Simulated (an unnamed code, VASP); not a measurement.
# GaP (buckled honeycomb sheet of GaP) in two plane-wave programs

Aim: how closely do two programs agree when they are given the same cell, functional and k mesh? Of the first pair: The structure shown is the end of the unnamed-code relaxation below.

Calculated with the unnamed code; plane waves, with VASP 6.6.1 beside it; PBE.

### Step 1. The starting structure

The cell holds 2 atoms: 1 Ga and 1 P. Its edges and angles: a = 3.898 Å, b = 3.898 Å, c = 13.600 Å, α = 90.0°, β = 90.0°, γ = 120.0°. As first built, before any earlier steps moved the atoms or strained the cell (in the runner's words): own sheet built from covalent radii; start for a relaxation. Vacuum lies along c.

### Step 2. The unnamed code: relaxation, PBE

The unnamed code runs on its default PAW (the set named soft_2) files.

This run makes the geometry at which the two programs are then compared.

Contents of input.yaml:

```yaml
crystal:
  lattice:
    - [3.8980778857, 0.0, 0.0]
    - [-1.9490389428, 3.3758344749, 0.0]
    - [0.0, 0.0, 13.6]
  atoms:
    - { symbol: Ga, position: [0.3333333333, 0.6666666667, 0.5146059327] }
    - { symbol: P, position: [0.6666666667, 0.3333333333, 0.4853940673] }
kpoints:
  mp_grid: { grid: [7, 7, 1] }
scf:
  occupations: { method: fermi_dirac, width: 0.05 }
  max_iter: 100
hamiltonian:
  xc: pbe
relax:
  adjacent_minimum: "off"
  f_tol: 0.01
  max_steps: 60
  cell: { fix: [c, alpha, beta] }
```

Command:

```bash
$ dft run input.yaml --threads 4 --pin off --max-ram 10240MiB --backend cpu --events-out ev --progress --plain --runs-dir out
```

Numbers of over 12 decimals in the logs are rounded to 6 here.

Log:

```text
Engine: dft, aarch64-unknown-linux-gnu
Pseudopotentials: kind: paw
Pseudopotential: Ga, paw, valence charge 13, recommended cutoff 420 eV (normal), Ga.paw
Pseudopotential: P, paw, valence charge 5, recommended cutoff 420 eV (normal), P.paw
Functional definition: PBE
  parameter kappa = 0.804
  parameter beta = 0.066725
  exchange = pbe_x(kappa = kappa, mu = beta*pi^2/3)
  correlation = pbe_c(beta = beta)
Crystal: 2 atoms, lattice volume = 178.966 Å³
Basis set: ecut = 420 eV, 3549 PW (Γ), exchange–correlation on 54×54×192 points (8 copies of the dense FFT grid, shifted against one another)
Bands: 13, of which v1, the nominal top of the filled ones, is band 9 counted from 1 (8 counted from 0)
Symmetry: 6 space group operations
Space group: P3m1 (ITA 156), of the structure as read, at distance tolerance 5.6e-5 Å
k-points: 8 of 49 (time reversal used)
Non-local potential: Ga, projectors of the file, l = 0: 2, l = 1: 2, l = 2: 3, l = 3: 1
Non-local potential: P, projectors of the file, l = 0: 2, l = 1: 2, l = 2: 2
PAW form: soft (Blöchl's): semilocal exchange-correlation on the pseudo side does not see the compensation charge
PAW one-centre angular grid: Ga, 590 points (default); XC on 64 Gauss nodes
PAW one-centre angular grid: P, 110 points (default); XC on 64 Gauss nodes
Initial density: superposition of atomic densities (neutral atoms: chi_scale 0, normalization atom), corrected by the library's trained network
Initial wavefunctions: pseudopotential atomic-orbital guess
Functional: x = pbe(κ = 0.804, μ = 0.219515), c = pbe(β = 0.066725)
SCF iter   1: F=—  HF=-4538.689178 eV  |F-HF|=—  |Δ(HF+E_count)|=         —  Δρ=1.72e-3  dr2=8.45e-3  ethr=1.77e-3  ⟨swp⟩=7.4  Hψ=753  notcnv=0
preconditioner: auto → none  [insulator: Δε(μ)=1.779 eV  Ē_g=14.707 eV  σ=0.050 eV  W_gap=1.00  n_scr=8 (ndim 8)  ℏωp=11.8 eV  f_vac=0.670  D(μ)=0.00/eV (n_scr^D=0)  ε∞_Penn≈1.6]
SCF iter   2: F=—  HF=-4538.687717 eV  |F-HF|=—  |Δ(HF+E_count)|=   1.46e-3  Δρ=7.23e-4  dr2=1.26e-3  ethr=4.69e-5  ⟨swp⟩=2.8  Hψ=279  notcnv=0
SCF iter   3: F=—  HF=-4538.688071 eV  |F-HF|=—  |Δ(HF+E_count)|=   3.54e-4  Δρ=3.15e-4  dr2=4.48e-4  ethr=6.98e-6  ⟨swp⟩=2.0  Hψ=206  notcnv=0
SCF iter   4: F=—  HF=-4538.688190 eV  |F-HF|=—  |Δ(HF+E_count)|=   1.19e-4  Δρ=1.34e-4  dr2=7.15e-5  ethr=2.49e-6  ⟨swp⟩=3.2  Hψ=214  notcnv=0
SCF iter   5: F=—  HF=-4538.688227 eV  |F-HF|=—  |Δ(HF+E_count)|=   3.64e-5  Δρ=6.64e-5  dr2=1.49e-5  ethr=3.97e-7  ⟨swp⟩=2.0  Hψ=190  notcnv=0
SCF iter   6: F=—  HF=-4538.688236 eV  |F-HF|=—  |Δ(HF+E_count)|=   9.64e-6  Δρ=1.97e-5  dr2=9.96e-7  ethr=8.29e-8  ⟨swp⟩=2.8  Hψ=171  notcnv=0
SCF iter   7: F=-4538.688238 eV  HF=-4538.688238 eV  |F-HF|=1.52e-8  |Δ(HF+E_count)|=   1.83e-6  Δρ=3.80e-6  dr2=3.31e-8  ethr=5.56e-10  ⟨swp⟩=3.5  Hψ=459  notcnv=0
SCF 1 converged in 7 iterations: F = -4538.688238 eV  dr2 = 3.31e-8
  greatest PAW one-centre occupation: 0.995 electrons in one spin orbital (limit 2), on the Ga atom at site 0 (counted from 0), in its partial waves of l = 2
relax step   1: F+E_penalty+E_count = -4538.68823814 eV  Δ(F+E_penalty+E_count) = +0.000e0 eV  max|allowed force component| = 9.974e-3 eV/Å  Δτ_max = 0.0000 Å  P = -0.035 GPa  Ω = 178.966 Å³  fix = [c, alpha, beta]  reactions: c -0.006 GPa  (7 SCF iters, dr2 threshold 1.00e-7 eV, accepted)
Initial density: handed on by an earlier stage of this run
Initial wavefunctions: pseudopotential atomic-orbital guess (no wavefunctions were taken with the density)
iter 1 solved again at ethr=9.27e-7 eV; its pass at ethr=3.10e-3 eV (dr2=1.67e-4 eV) is discarded
SCF iter   1: F=—  HF=-4538.688228 eV  |F-HF|=—  |Δ(HF+E_count)|=         —  Δρ=3.90e-6  dr2=3.52e-8  ethr=9.27e-7  ⟨swp⟩=3.8  Hψ=1066  notcnv=0
eigensolver tolerance schedule: the retry pair's looser diagonalisation over-reported the residual by 4740.88 of it (diagonalisation noise at an unbounded share of the residual, at the tolerance the schedule requests for it); recorded, not acted on — ethr = c·dr2/N_el stays at c = 1.0e-1
preconditioner: auto → none  [insulator: Δε(μ)=1.808 eV  Ē_g=14.670 eV  σ=0.050 eV  W_gap=1.00  n_scr=8 (ndim 8)  ℏωp=11.8 eV  f_vac=0.670  D(μ)=0.00/eV (n_scr^D=0)  ε∞_Penn≈1.6]
SCF iter   2: F=—  HF=-4538.688238 eV  |F-HF|=—  |Δ(HF+E_count)|=   1.03e-5  Δρ=2.31e-6  dr2=2.16e-8  ethr=1.95e-10  ⟨swp⟩=3.1  Hψ=197  notcnv=0
SCF iter   3: F=—  HF=-4538.688238 eV  |F-HF|=—  |Δ(HF+E_count)|=   1.16e-9  Δρ=1.35e-6  dr2=3.33e-9  ethr=1.20e-10  ⟨swp⟩=2.6  Hψ=156  notcnv=0
SCF iter   4: F=—  HF=-4538.688238 eV  |F-HF|=—  |Δ(HF+E_count)|=   6.86e-9  Δρ=4.89e-7  dr2=3.77e-10  ethr=1.85e-11  ⟨swp⟩=2.0  Hψ=134  notcnv=0
SCF iter   5: F=-4538.688238 eV  HF=-4538.688238 eV  |F-HF|=6.37e-12  |Δ(HF+E_count)|=  5.35e-10  Δρ=9.21e-8  dr2=1.80e-11  ethr=1.00e-12  ⟨swp⟩=5.9  Hψ=571  notcnv=0
SCF 2 converged in 5 iterations: F = -4538.688238 eV  dr2 = 1.80e-11
relax step   2: F+E_penalty+E_count = -4538.68823816 eV  Δ(F+E_penalty+E_count) = -1.987e-8 eV  max|allowed force component| = 9.965e-3 eV/Å  Δτ_max = 0.0000 Å  P = -0.035 GPa  Ω = 178.966 Å³  fix = [c, alpha, beta]  reactions: c -0.006 GPa  stress off target by 4.96e-2 GPa on what of the cell is left free  SCF on the basis re-selected at this cell (its energy is not comparable with the rows above)  (5 SCF iters)
basis re-selected at this cell: Δ(F+E_penalty+E_count) = -1.987e-8 eV, ΔP = +0.000 GPa vs the last step (what re-selecting the basis moved, of the pressure what is left beyond the Pulay correction that the steps carried, after the strain that the cell walked since its last selection, with what the two solves' SCF thresholds leave and, on support functions, any second-order correction that the steps lacked; it is no m [...]
SCF converged after 5 iterations
Free energy (F): -4538.688238 eV
Harris-Foulkes:  -4538.688238 eV  (|F-HF|=6.37e-12)
Internal energy: -4538.688238 eV  (E = F + TS)
E sigma→0 (E₀):  -4538.688238 eV
Fermi energy:    -1.811806 eV
--- Per-component energies (eV) ---
  E_band       = -225.872416
  E_kinetic    = 183.862732
  E_local      = -5896.939684  (includes V_loc(G=0)·N_el)
  E_nonlocal   = 458.000315
  E_hartree    = 2781.670960
  E_xc         = -129.381024
  E_vxc        = -116.969409  (∫ρ·V_xc dr)
  E_paw        = -2557.277985  (= ΣΔE_a)
  E_vpaw       = -417.168340  (= ΣTr[D̂ρ^β])
  E_aug_tail   = -0.000109  (compensation charges beyond the density's cutoff)
  E_ewald      = 621.376557
  E_smearing   = -0.000000  (= −TS)
  E_closure    = 0.000000  (closes the sum)
  Σ components = -4538.688238   (vs F -4538.688238, Δ=0.00e0)
--- Forces (eV/Å), atoms counted from 1 ---
  atom   1  Ga     0.00000000    -0.00000000    -0.00996540
  atom   2  P     -0.00000000     0.00000000     0.00996411
  max |Σ_I F_I| component: 1.29e-6 eV/Å
--- Stress (GPa, compression-positive) ---
       -0.049595      -0.000000       0.000000
       -0.000000      -0.049595       0.000000
       -0.000000       0.000000      -0.005978
  P = ⅓ Tr σ = -0.0351 GPa (-0.351 kbar)
--- Relaxed structure (1 steps of the walk, 1 accepted, 1 SCFs on fresh bases) ---
  F+E_penalty+E_count = -4538.68823816 eV   max|allowed force component| = 9.965e-3 eV/Å   (the final SCF, on the basis selected at the relaxed cell)
  cell:  # Å, volume = 178.9660 Å³
    - [3.898078, -2.886747709674388e-11, 0.0]
    - [-1.949039, 3.375834, 0.0]
    - [0.0, 0.0, 13.6]
  atoms:
    - { symbol: Ga, position: [0.333333, 0.666667, 0.5146059327] }
    - { symbol: P, position: [0.666667, 0.333333, 0.4853940673] }
```

Elapsed: 1.2 s, on 4 threads of Arm Neoverse V2, shared host; peak memory 0.39 GiB.

In the SCF lines HF is the Harris–Foulkes energy and dr2 the Hartree energy of the density residual, in eV; the loop may stop once dr2 is under the threshold and the program's other checks hold. Hψ counts applications of the Hamiltonian.

### Step 3. VASP: single point, PBE, cell relaxed in part, pair 1

The same cell, functional, mesh and smearing now go to VASP, with its own data sets.

Lines of VASP's logs that name or quote its potential files are left out.

Contents of INCAR:

```
SYSTEM = GaP
PREC = Accurate
ENCUT = 500
EDIFF = 1E-06
NELM = 120
ISMEAR = -1
SIGMA = 0.05
LREAL = .FALSE.
ALGO = Normal
GGA = PE
NBANDS = 15
LORBIT = 11
LWAVE = .FALSE.
LCHARG = .FALSE.
ISIF = 2
LASPH = .TRUE.
GGA_COMPAT = .FALSE.
EFERMI = MIDGAP
```

Contents of POSCAR:

```
GaP
1.0
    3.8980778857      0.0000000000      0.0000000000
   -1.9490389428      3.3758344749      0.0000000000
    0.0000000000      0.0000000000     13.6000000000
Ga P
1 1
Direct
    0.3333333333      0.6666666667      0.5146059327
    0.6666666666      0.3333333334      0.4853940673
```

Contents of KPOINTS:

```
Automatic mesh
0
Gamma
7 7 1
0 0 0
```

The projector-augmented-wave data sets are Ga_d and P (PBE family, release 64).

Command:

```bash
$ mpirun -np 1 vasp_std
```

Log:

```text
[banner, memory and clock lines left out]
running    1 mpi-ranks, on    1 nodes
 distrk:  each k-point on    1 cores,    1 groups
 distr:  one band on    1 cores,    1 groups

 POSCAR found type information on POSCAR GaP
 POSCAR found :  2 types and       2 ions
 LDA part: xc-table for (Slater+PW92), standard interpolation
 POSCAR, INCAR and KPOINTS ok, starting setup
 FFT: planning ... GRIDC
 FFT: planning ... GRID_SOFT
 FFT: planning ... GRID
 WAVECAR not read
 entering main loop
       N       E                     dE             d eps       ncg     rms          rms(c)
DAV:   1     0.940681497041E+02    0.94068E+02   -0.77427E+03   240   0.100E+03
DAV:   2    -0.145185161684E+00   -0.94213E+02   -0.89540E+02   317   0.225E+02
DAV:   3    -0.840200610711E+01   -0.82568E+01   -0.82205E+01   282   0.700E+01
DAV:   4    -0.875385956971E+01   -0.35185E+00   -0.35173E+00   353   0.147E+01
DAV:   5    -0.875631683602E+01   -0.24573E-02   -0.24544E-02   310   0.123E+00    0.434E+00
DAV:   6    -0.831260870537E+01    0.44371E+00   -0.92971E-01   335   0.133E+01    0.282E+00
DAV:   7    -0.826952631675E+01    0.43082E-01   -0.30425E-01   346   0.334E+00    0.108E+00
DAV:   8    -0.826317172361E+01    0.63546E-02   -0.34525E-02   304   0.238E+00    0.344E-01
DAV:   9    -0.826107389707E+01    0.20978E-02   -0.56081E-03   356   0.822E-01    0.195E-01
DAV:  10    -0.826091225446E+01    0.16164E-03   -0.70176E-04   298   0.284E-01    0.891E-02
DAV:  11    -0.825975819187E+01    0.11541E-02   -0.14595E-03   305   0.317E-01    0.517E-02
DAV:  12    -0.825981374052E+01   -0.55549E-04   -0.13907E-04   320   0.114E-01    0.400E-02
DAV:  13    -0.826012695995E+01   -0.31322E-03   -0.41439E-04   268   0.127E-01    0.219E-02
DAV:  14    -0.826020750559E+01   -0.80546E-04   -0.48847E-05   283   0.777E-02    0.249E-02
DAV:  15    -0.826037183685E+01   -0.16433E-03   -0.29347E-05   275   0.258E-02    0.707E-03
DAV:  16    -0.826051464968E+01   -0.14281E-03   -0.11203E-05   282   0.283E-02    0.456E-03
DAV:  17    -0.826060724364E+01   -0.92594E-04   -0.82989E-06   289   0.173E-02    0.525E-03
DAV:  18    -0.826064121415E+01   -0.33971E-04   -0.37167E-06   241   0.679E-03    0.988E-04
DAV:  19    -0.826064484909E+01   -0.36349E-05   -0.23589E-07   232   0.488E-03    0.633E-04
DAV:  20    -0.826064864548E+01   -0.37964E-05   -0.56660E-07   226   0.234E-03    0.770E-04
DAV:  21    -0.826064884714E+01   -0.20165E-06   -0.34465E-08   246   0.132E-03
   1 F= -.82606488E+01 E0= -.82606488E+01  d E =-.255109E-08
```

From OUTCAR (step 3):

```text
ion  position               nearest neighbor table
   1  0.333  0.667  0.515-   2 2.29   2 2.29   2 2.29
   2  0.667  0.333  0.485-   1 2.29   1 2.29   1 2.29

  LATTYP: Found a hexagonal cell.
 ALAT       =     3.8980778857
 C/A-ratio  =     3.4888989904

 Subroutine GETGRP returns: Found  6 space group operations
 (whereof  6 operations were pure point group operations)

The static configuration has the point symmetry C_3v.

 Found      8 irreducible k-points:

   k-points           NKPTS =      8   k-points in BZ     NKDIM =      8   number of bands    NBANDS=     15

   dimension x,y,z NGX =    28 NGY =   28 NGZ =  100
   dimension x,y,z NGXF=    56 NGYF=   56 NGZF=  200

   ENCUT  =  500.0 eV  36.75 Ry    6.06 a.u.   7.11  7.11 24.80*2*pi/ulx,y,z

   NELECT =      18.0000    total number of electrons

 k-points in reciprocal lattice and weights: Automatic mesh
   0.00000000  0.00000000  0.00000000       0.020
   0.14285714  0.00000000  0.00000000       0.122
   0.28571429  0.00000000  0.00000000       0.122
   0.42857143  0.00000000  0.00000000       0.122
   0.14285714  0.14285714  0.00000000       0.122
   0.28571429  0.14285714  0.00000000       0.245
   0.42857143  0.14285714  0.00000000       0.122
   0.28571429  0.28571429  0.00000000       0.122

 average (electrostatic) potential at core
       1 -73.0894       2 -90.7551

 E-fermi :  -2.3623

 k-point     1 :       0.0000    0.0000    0.0000
  band No.  band energies     occupation
    ...
      5     -17.5039      2.00000
      6     -14.1379      2.00000
      7      -5.4349      2.00000
      8      -3.6044      2.00000
      9      -3.6044      2.00000
     10      -1.5003      0.00000
     11       0.6667      0.00000
     12       1.6989      0.00000
     13       1.6989      0.00000
     14       2.1743      0.00000
    ...

 k-point     2 :       0.1429    0.0000    0.0000
  band No.  band energies     occupation
    ...
      5     -17.5001      2.00000
      6     -13.9307      2.00000
      7      -5.5755      2.00000
      8      -4.8561      2.00000
      9      -3.9658      2.00000
     10      -0.4374      0.00000
     11       0.8316      0.00000
     12       1.7900      0.00000
     13       2.3514      0.00000
     14       2.4929      0.00000
    ...

 k-point     3 :       0.2857    0.0000    0.0000
  band No.  band energies     occupation
    ...
      5     -17.4874      2.00000
      6     -13.3428      2.00000
      7      -7.4793      2.00000
      8      -4.5914      2.00000
      9      -4.4808      2.00000
     10      -0.5118      0.00000
     11       0.5722      0.00000
     12       2.2757      0.00000
     13       3.3158      0.00000
     14       3.7547      0.00000
    ...

  Total       -0.0764362     -0.0764362     -0.0111939     -0.0000000     -0.0000000     -0.0000000
  in kB       -0.6842879     -0.6842879     -0.1002121     -0.0000000     -0.0000000     -0.0000000
  external PRESSURE =      -0.4895959 kB  Pullay stress =       0.0000000 kB

  energy-cutoff  :      500.00
  volume of cell :      178.97
      direct lattice vectors                 reciprocal lattice vectors
     3.898077886  0.000000000  0.000000000     0.256536690  0.148111527  0.000000000
    -1.949038943  3.375834475  0.000000000     0.000000000  0.296223055  0.000000000
     0.000000000  0.000000000 13.600000000     0.000000000  0.000000000  0.073529412

 POSITION                                       TOTAL-FORCE (eV/Angst)
 -----------------------------------------------------------------------------------
     -0.00000      2.25056      6.99864        -0.000000      0.000000     -0.004247
      1.94904      1.12528      6.60136         0.000000     -0.000000      0.004247
 -----------------------------------------------------------------------------------
    total drift:                               -0.000003      0.000002      0.001101

  FREE ENERGIE OF THE ION-ELECTRON SYSTEM (eV)
  ---------------------------------------------------
  free  energy   TOTEN  =        -8.2606488471 eV

  energy  without entropy=       -8.2606488446  energy(sigma->0) =       -8.26064885

 total charge
# of ion       s       p       d       tot
------------------------------------------
    1        0.904   0.783   9.994  11.682
    2        1.029   1.499   0.000   2.527
--------------------------------------------------
tot          1.933   2.282   9.994  14.209

[... 3 further parts left out ...]
```

### Step 4. Differences

Known differences besides the potentials themselves: the cutoff is 420 eV in the unnamed code and 500 eV in VASP; the unnamed code's pressure holds a Pulay correction, VASP's none. Total energies have different zeros and are not compared.

Compared:

| quantity | unnamed code | VASP | difference |
| --- | --- | --- | --- |
| pressure (GPa) | -0.04 | -0.05 | +0.01 |
| gap on the k mesh (eV) | 1.808 | 1.819 | -0.010 |

The largest component of a force difference here is 6 meV/Å. A gap on the mesh is an upper bound, since the band edges may lie between its points. Where the cell holds vacuum, a pressure given here is an average over it and none of the material.

### Step 5. The unnamed code: relaxation, PBE

The two programs are compared at the cell with which this relaxation starts, whose forces are those of its first step.

The structure compared here is the start of the unnamed-code relaxation; VASP solves that cell, so the two are compared at the walk's first step.

Contents of input.yaml:

```yaml
crystal:
  lattice:
    - [3.827832, 0.0, 0.0]
    - [-1.913916, 3.315, 0.0]
    - [0.0, 0.0, 13.6]
  atoms:
    - { symbol: Ga, position: [0.33333333, 0.66666667, 0.52205882] }
    - { symbol: P, position: [0.66666667, 0.33333333, 0.47794118] }
kpoints:
  mp_grid: { grid: [5, 5, 1] }
scf:
  occupations: { method: fermi_dirac, width: 0.05 }
  max_iter: 100
hamiltonian:
  xc: pbe
relax:
  adjacent_minimum: "off"
  f_tol: 0.05
  max_steps: 40
  cell: { fix: [c, alpha, beta] }
```

Command:

```bash
$ dft run input.yaml --threads 4 --pin off --max-ram 10240MiB --backend cpu --events-out ev --progress --plain --runs-dir out
```

Log:

```text
[...]
Crystal: 2 atoms, lattice volume = 172.574 Å³
Basis set: ecut = 420 eV, 3357 PW (Γ), exchange–correlation on 54×54×192 points (8 copies of the dense FFT grid, shifted against one another)
Bands: 13, of which v1, the nominal top of the filled ones, is band 9 counted from 1 (8 counted from 0)
Symmetry: 6 space group operations
[...]
k-points: 5 of 25 (time reversal used)
[...]
0.000000      -0.044938       0.000000
        0.000000       0.000000      -0.005290
  P = ⅓ Tr σ = -0.0317 GPa (-0.317 kbar)
--- Relaxed structure (4 steps of the walk, 4 accepted, 1 SCFs on fresh bases) ---
[...]
cell:  # Å, volume = 178.9660 Å³
    - [3.898078, 0, 0]
    - [-1.949039, 3.375834, 0]
    - [0, 0, 13.6]
  atoms:
    - { symbol: Ga, position: [0.333333, 0.666667, 0.514606] }
    - { symbol: P, position: [0.666667, 0.333333, 0.485394] }
[key lines of the parts left out:]
SCF converged after 8 iterations
Free energy (F): -4538.662914 eV
Fermi energy:    -1.814750 eV
```

Wall time 3.9 s (4 threads of Arm Neoverse V2, shared host); peak memory 0.38 GiB.

(Part 1 of 2 ends here.)

[Lines on the potential files, build, host, timing and source positions are cut from VASP's logs without a mark.]

[Logs are printed without paths, hosts, clocks, repeated set-up lines and the standing remarks that a program may print on its own settings, such as how far it seeks lower states.]

[Hosts, paths, dates, database ids (printed as entryN), source tags and the programs' standing remarks are cut or masked in the printed files.]

[VASP runs that did not converge can be left out without a line of their own.]
